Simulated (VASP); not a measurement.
Output of a VASP run:

### OSZICAR
```
       N       E                     dE             d eps       ncg     rms          rms(c)
DAV:   1     0.275334664254E+03    0.27533E+03   -0.12699E+04 14958   0.364E+03
DAV:   2     0.399787056723E+02   -0.23536E+03   -0.22587E+03 13475   0.437E+02
DAV:   3     0.831337460648E+00   -0.39147E+02   -0.37827E+02 15585   0.133E+02
DAV:   4    -0.759636709269E+01   -0.84277E+01   -0.83045E+01 22254   0.519E+01
DAV:   5    -0.810606249283E+01   -0.50970E+00   -0.50623E+00 18291   0.179E+01    0.312E+01
DAV:   6    -0.872045557398E+01   -0.61439E+00   -0.14991E+00 17793   0.192E+01    0.147E+01
DAV:   7    -0.210183335111E+02   -0.12298E+02   -0.38508E+01 13363   0.771E+01    0.891E+01
DAV:   8    -0.947230095770E+01    0.11546E+02   -0.93224E+00 13176   0.659E+01    0.345E+01
DAV:   9    -0.832176561794E+01    0.11505E+01   -0.21971E+00 15409   0.245E+01    0.590E+00
DAV:  10    -0.829563218265E+01    0.26133E-01   -0.49987E-01 20416   0.858E+00    0.183E+00
DAV:  11    -0.831244723438E+01   -0.16815E-01   -0.13484E-01 19632   0.302E+00    0.193E+00
DAV:  12    -0.831573789414E+01   -0.32907E-02   -0.28758E-02 18655   0.102E+00    0.198E+00
DAV:  13    -0.831623339032E+01   -0.49550E-03   -0.15525E-03 19310   0.460E-01    0.219E+00
DAV:  14    -0.831610353289E+01    0.12986E-03   -0.58778E-04 18319   0.527E-01    0.184E+00
DAV:  15    -0.831928248795E+01   -0.31790E-02   -0.27595E-02 17406   0.400E+00    0.921E-01
DAV:  16    -0.832145959214E+01   -0.21771E-02   -0.31885E-03 17938   0.210E+00    0.721E-01
DAV:  17    -0.832109620114E+01    0.36339E-03   -0.61851E-03 18140   0.170E+00    0.423E-01
DAV:  18    -0.832143010617E+01   -0.33391E-03   -0.60044E-04 20160   0.759E-01    0.464E-01
DAV:  19    -0.832120910385E+01    0.22100E-03   -0.75001E-04 17595   0.761E-01    0.276E-01
DAV:  20    -0.832143325195E+01   -0.22415E-03   -0.59371E-04 20424   0.349E-01    0.216E-01
DAV:  21    -0.832145396476E+01   -0.20713E-04   -0.14343E-04 19044   0.366E-01    0.116E-01
DAV:  22    -0.832145052659E+01    0.34382E-05   -0.60506E-05 21207   0.131E-01    0.672E-02
DAV:  23    -0.832146717468E+01   -0.16648E-04   -0.35089E-05 16155   0.133E-01    0.623E-02
DAV:  24    -0.832149208753E+01   -0.24913E-04   -0.64863E-05 15493   0.234E-01    0.549E-02
DAV:  25    -0.832150027348E+01   -0.81860E-05   -0.18642E-05 14302   0.126E-01    0.491E-02
DAV:  26    -0.832149935571E+01    0.91777E-06   -0.86230E-06 13171   0.876E-02
   1 F= -.83214994E+01 E0= -.79149867E+01  d E =-.813025E+00  mag=     2.3687
```

File OUTCAR:
```
------------------------ aborting loop because EDIFF is reached ----------------------------------------
  FORCE on cell =-STRESS in cart. coord.  units (eV):
  Direction    XX          YY          ZZ          XY          YZ          ZX
  --------------------------------------------------------------------------------------
  Total       -0.0738743     -0.0903254      0.7482383     -0.0052100      0.0027541      0.0113082
  in kB       -1.9393382     -2.3712101     19.6426584     -0.1367731      0.0723000      0.2968603
  external PRESSURE =       5.1107034 kB  Pullay stress =       0.0000000 kB
  volume of cell :       61.03
      direct lattice vectors                 reciprocal lattice vectors
     1.777788000 -3.079219000  0.000000000     0.281248383 -0.162378837  0.000000000
     1.777788000  3.079219000  0.000000000     0.281248383  0.162378837  0.000000000
     0.000000000  0.000000000  5.574420000     0.000000000  0.000000000  0.179390860
 POSITION                                       TOTAL-FORCE (eV/Angst)
 -----------------------------------------------------------------------------------
      1.77683      1.02213      1.42843         0.001504      0.006860     -0.284488
      1.77875     -1.02213      4.14599        -0.001504     -0.006860      0.284488
 -----------------------------------------------------------------------------------
    total drift:                                0.000000     -0.000000      0.000000
  FREE ENERGIE OF THE ION-ELECTRON SYSTEM (eV)
  ---------------------------------------------------
  free  energy   TOTEN  =        -8.3214993557 eV

  energy  without entropy=       -7.5084740469  energy(sigma->0) =       -7.91498670

 total charge

# of ion       s       p       d       f       tot
--------------------------------------------------
    1        2.217   5.930   0.406  12.481  21.034
    2        2.217   5.930   0.406  12.481  21.034
--------------------------------------------------
tot          4.435  11.860   0.813  24.962  42.069

 magnetization (x)

# of ion       s       p       d       f       tot
--------------------------------------------------
    1        0.003  -0.029  -0.033   1.316   1.257
    2        0.003  -0.029  -0.033   1.316   1.257
--------------------------------------------------
tot          0.006  -0.057  -0.065   2.632   2.515
```
(Selected blocks of OUTCAR.)

POSCAR:
```
Tm
1
    1.7777880000    -3.0792190000     0.0000000000
    1.7777880000     3.0792190000     0.0000000000
    0.0000000000     0.0000000000     5.5744200000
Tm
2
Direct
  0.3337570000   0.6657020000   0.2562480000
  0.6662430000   0.3342980000   0.7437520000
```

Q: Write an INCAR and KPOINTS that could have produced this output.

A: Several could match; the one computed here: the input of the run itself, PBE GGA, plane waves, VASP's PBE PAW potentials (set 64).

### INCAR
```
SYSTEM = Tm
PREC = Accurate; ENCUT = 300; LREAL = .False.
LASPH = .True.
EDIFF = 1E-6; NELM = 100; ALGO = Normal
LMAXMIX = 6
ISMEAR = -1; SIGMA = 0.136
GGA = PE
ISPIN = 2; MAGMOM = 2*2.0
ISIF = 2
LWAVE = .False.; LCHARG = .False.; LORBIT = 11
```

File KPOINTS:
```
Automatic mesh
0
Gamma
7 7 4
0 0 0
```

POTCAR, in this order: Tm (PBE.64 set). Program: vasp_std.

At this cut-off the stress carries a Pulay error, which pulls relaxed volumes low.

The structure is a typed Tm crystal. The cell was not relaxed at this level, atoms are displaced from their ideal sites.
